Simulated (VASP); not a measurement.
Level of theory: PBEsol GGA, VASP's PBE PAW potentials (set 64) (plane waves; VASP 6.6.1).

Input for VASP

INCAR:
```
SYSTEM=Li2Se
PREC=Accurate; ENCUT=520; LREAL=F
LASPH=T; ICHARG=11
EDIFF=1E-7; NELM=100; ALGO=Normal
LMAXMIX=4
ISMEAR=0; SIGMA=0.05
GGA=PS
LWAVE=F; LCHARG=F; LORBIT=11
```

File KPOINTS:
```
k-points along high-symmetry lines
15
Line-mode
Reciprocal
  0.000000   0.000000   0.000000 ! GAMMA
  0.500000   0.000000   0.500000 ! X

  0.500000   0.000000   0.500000 ! X
  0.625000   0.250000   0.625000 ! U

  0.375000   0.375000   0.750000 ! K
  0.000000   0.000000   0.000000 ! GAMMA

  0.000000   0.000000   0.000000 ! GAMMA
  0.500000   0.500000   0.500000 ! L

  0.500000   0.500000   0.500000 ! L
  0.500000   0.250000   0.750000 ! W

  0.500000   0.250000   0.750000 ! W
  0.500000   0.000000   0.500000 ! X
```

**POSCAR**
```
Li2Se
1
    0.0000000000     2.9743136798     2.9743136798
    2.9743136798     0.0000000000     2.9743136798
    2.9743136798     2.9743136798     0.0000000000
Li Se
2 1
Direct
  0.2500000000   0.2500000000   0.2500000000
  0.7500000000   0.7500000000   0.7500000000
  0.0000000000   0.0000000000   0.0000000000
```

POTCAR, in this order: Li_sv Se (PBE.64 set). Program: vasp_std. Read from the step before: CHGCAR.

Output of the run:

**OUTCAR**
```
 ion  position               nearest neighbor table
   1  0.250  0.250  0.250-   3 2.58   3 2.58   3 2.58   3 2.58
   2  0.750  0.750  0.750-   3 2.58   3 2.58   3 2.58   3 2.58
   3  0.000  0.000  0.000-   2 2.58   2 2.58   2 2.58   1 2.58   2 2.58   1 2.58   1 2.58   1 2.58
  LATTYP: Found a face centered cubic cell.
 ALAT       =     5.9486273596
 Subroutine PRICEL returns:
 Original cell was already a primitive cell.
 Subroutine GETGRP returns: Found 48 space group operations
The static configuration has the point symmetry O_h .
The dynamic configuration has the point symmetry O_h .
 Subroutine INISYM returns: Found 48 space group operations
   k-points           NKPTS =     90   k-points in BZ     NKDIM =     90   number of bands    NBANDS=     10
   number of dos      NEDOS =    301   number of ions     NIONS =      3
   total plane-waves  NPLWV =  32768
   dimension x,y,z NGX =    32 NGY =   32 NGZ =   32
   dimension x,y,z NGXF=    64 NGYF=   64 NGZF=   64
   ions per type =               2   1
   PREC   = accura    normal or accurate (medium, high low for compatibility)
   ISTART =      0    job   : 0-new  1-cont  2-samecut
   ICHARG =     11    charge: 1-file 2-atom 10-const
   ISPIN  =      1    spin polarized calculation?
   LNONCOLLINEAR =      F non collinear calculations
   LSORBIT =      F    spin-orbit coupling
   INIWAV =      1    electr: 0-lowe 1-rand  2-diag
   ENCUT  =  520.0 eV  38.22 Ry    6.18 a.u.   7.82  7.82  7.82*2*pi/ulx,y,z
   NELM   =    100;   NELMIN=  2; NELMDL= -5     # of ELM steps
   EDIFF  = 0.1E-06   stopping-criterion for ELM
   LREAL  =      F    real-space projection
   NLSPLINE    = F    spline interpolate recip. space projectors
   LMAXMIX     =    4 max onsite mixed and CHGCAR
   VOSKOWN=      0    Vosko Wilk Nusair interpolation
   EDIFFG = 0.1E-05   stopping-criterion for IOM
   NSW    =      0    number of steps for IOM
   NBLOCK =      1;   KBLOCK =      1    inner block; outer block
   IBRION =     -1    ionic relax: 0-MD 1-quasi-New 2-CG
   NFREE  =      0    steps in history (QN), initial steepest desc. (CG)
   ISIF   =      2    stress and relaxation
   ISYM   =      2    0-nonsym 1-usesym 2-fastsym
   TEIN   =    0.0    initial temperature
...
```

OSZICAR:
```
       N       E                     dE             d eps       ncg     rms          rms(c)
DAV:   1     0.360229775862E+02    0.36023E+02   -0.58631E+03  1800   0.118E+03
DAV:   2    -0.551438771074E+01   -0.41537E+02   -0.39649E+02  2272   0.185E+02
DAV:   3    -0.106478383652E+02   -0.51335E+01   -0.51218E+01  3156   0.523E+01
DAV:   4    -0.108966484508E+02   -0.24881E+00   -0.24857E+00  2562   0.113E+01
DAV:   5    -0.109005971986E+02   -0.39487E-02   -0.39485E-02  2626   0.147E+00
DAV:   6    -0.109006610147E+02   -0.63816E-04   -0.63816E-04  2520   0.164E-01
DAV:   7    -0.109006625646E+02   -0.15498E-05   -0.15498E-05  2796   0.212E-02
DAV:   8    -0.109006626223E+02   -0.57782E-07   -0.57779E-07  2520   0.264E-03
   1 F= -.10900663E+02 E0= -.10900663E+02  d E =-.839255E-18
```

File OUTCAR:
```
 val. band max:        1.0820034530   @ k =   0.0000   0.0000   0.0000

 cond. band min:       3.8909306628   @ k =   0.5000   0.0000   0.5000



 k-point     1 :       0.0000    0.0000    0.0000
  band No.  band energies     occupation
      1     -42.9027      2.00000
      2     -42.8735      2.00000
      3     -10.4015      2.00000
      4       1.0820      2.00000
      5       1.0820      2.00000
      6       1.0820      2.00000
      7       4.4451      0.00000
      8       6.6595      0.00000
      9       6.6595      0.00000
     10       6.6595      0.00000

 k-point     2 :       0.0357    0.0000    0.0357
  band No.  band energies     occupation
      1     -42.9026      2.00000
      2     -42.8737      2.00000
      3     -10.3957      2.00000
      4       1.0215      2.00000
      5       1.0546      2.00000
      6       1.0546      2.00000
      7       4.5184      0.00000
      8       6.6672      0.00000
      9       6.7062      0.00000
     10       6.7062      0.00000

 k-point     3 :       0.0714    0.0000    0.0714
  band No.  band energies     occupation
      1     -42.9022      2.00000
      2     -42.8740      2.00000
      3     -10.3786      2.00000
      4       0.8573      2.00000
      5       0.9762      2.00000
      6       0.9762      2.00000
      7       4.7151      0.00000
      8       6.6900      0.00000
      9       6.8424      0.00000
     10       6.8424      0.00000

 k-point     4 :       0.1071    0.0000    0.1071
  band No.  band energies     occupation
      1     -42.9016      2.00000
      2     -42.8745      2.00000
      3     -10.3509      2.00000
      4       0.6262      2.00000
      5       0.8561      2.00000
      6       0.8561      2.00000
      7       4.9785      0.00000
      8       6.7267      0.00000
      9       7.0583      0.00000
     10       7.0583      0.00000

 k-point     5 :       0.1429    0.0000    0.1429
  band No.  band energies     occupation
...
```

The density is held fixed in this step, so its total energy and stress have no physical meaning.

The compound is Li2Se in the antifluorite structure. It was relaxed first.
